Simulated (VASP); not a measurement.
Calculation: LDA (Ceperley-Alder, Perdew-Zunger), VASP's LDA PAW potentials (set 64) (plane waves; VASP).

A VASP calculation is set up with these files.

### INCAR
```
# general
SYSTEM              = C
PREC                = Accurate
ENCUT               = 620
LREAL               = F
LASPH               = T   # aspherical one-centre terms

# electronic loop
EDIFF               = 1E-6   # SCF stop (eV)
NELM                = 100   # most electronic steps
ALGO                = Normal   # blocked Davidson

# smearing
ISMEAR              = 0   # Gaussian
SIGMA               = 0.05

# ions
IBRION              = 2   # conjugate gradients
NSW                 = 30   # most ionic steps
ISIF                = 3
EDIFFG              = -0.01

# output
LWAVE               = F
LCHARG              = F

# other
LATTICE_CONSTRAINTS = .FALSE. .FALSE. .TRUE.
```

File KPOINTS:
```
Regular mesh
0
G
  6 9 9
```

File POSCAR:
```
C
1
    3.6061994399     0.0000000000     0.0000000000
    0.0000000000     2.5504549693     0.0000000000
    0.0000000000     0.0000000000     2.4914453436
C
4
Direct
  0.9998140581   0.0000000000   0.0000000000
  0.2501859419   0.0000000000   0.5000000000
  0.4998140581   0.5000000000   0.5000000000
  0.7501859419   0.5000000000   0.0000000000
```

POTCAR, in this order: C (LDA.64 set). Program: vasp_std.

Output

### OSZICAR
```
       N       E                     dE             d eps       ncg     rms          rms(c)
DAV:   1     0.348053467144E+02    0.34805E+02   -0.97817E+03  2400   0.151E+03
DAV:   2    -0.394762134618E+02   -0.74282E+02   -0.68468E+02  3504   0.230E+02
DAV:   3    -0.419755614095E+02   -0.24993E+01   -0.24850E+01  3112   0.406E+01
DAV:   4    -0.419987894721E+02   -0.23228E-01   -0.23173E-01  2956   0.443E+00
DAV:   5    -0.419992395358E+02   -0.45006E-03   -0.44979E-03  3028   0.548E-01    0.790E+00
DAV:   6    -0.408442605858E+02    0.11550E+01   -0.81118E-01  2624   0.703E+00    0.458E+00
DAV:   7    -0.404401504682E+02    0.40411E+00   -0.92163E-01  2724   0.759E+00    0.976E-01
DAV:   8    -0.404393257508E+02    0.82472E-03   -0.16781E-02  3000   0.114E+00    0.435E-02
DAV:   9    -0.404393128017E+02    0.12949E-04   -0.22524E-04  2808   0.135E-01    0.246E-02
DAV:  10    -0.404393174224E+02   -0.46208E-05   -0.78754E-06  2992   0.248E-02    0.371E-03
DAV:  11    -0.404393169863E+02    0.43614E-06   -0.11564E-06  2048   0.897E-03
   1 F= -.40439317E+02 E0= -.40439317E+02  d E =-.404393E+02
```

File OUTCAR:
```
------------------------ aborting loop because EDIFF is reached ----------------------------------------
  FORCE on cell =-STRESS in cart. coord.  units (eV):
  Direction    XX          YY          ZZ          XY          YZ          ZX
  --------------------------------------------------------------------------------------
  Total       -3.3888188     -3.6698108      0.0208231      0.0000000      0.0000000      0.0000000
  in kB     -236.9409718   -256.5874959      1.4559211      0.0000000      0.0000000      0.0000000
  external PRESSURE =    -164.0241822 kB  Pullay stress =       0.0000000 kB
  volume of cell :       22.91
      direct lattice vectors                 reciprocal lattice vectors
     3.606199440  0.000000000  0.000000000     0.277300248  0.000000000  0.000000000
     0.000000000  2.550454969  0.000000000     0.000000000  0.392086907  0.000000000
     0.000000000  0.000000000  2.491445344     0.000000000  0.000000000  0.401373445
 POSITION                                       TOTAL-FORCE (eV/Angst)
 -----------------------------------------------------------------------------------
      3.60553      0.00000      0.00000        -0.001412     -0.000000      0.000000
      0.90222      0.00000      1.24572         0.001412     -0.000000      0.000000
      1.80243      1.27523      1.24572        -0.001412      0.000000      0.000000
      2.70532      1.27523      0.00000         0.001412      0.000000      0.000000
 -----------------------------------------------------------------------------------
    total drift:                                0.000000     -0.000000     -0.000000
  FREE ENERGIE OF THE ION-ELECTRON SYSTEM (eV)
  ---------------------------------------------------
  free  energy   TOTEN  =       -40.4393169863 eV

  energy  without entropy=      -40.4393169863  energy(sigma->0) =      -40.43931699

 reached required accuracy - stopping structural energy minimisation
```
(Selected blocks of OUTCAR.)

The compound is C in the diamond structure. This cell is a film held at an in-plane strain of +2 % and +2 %.
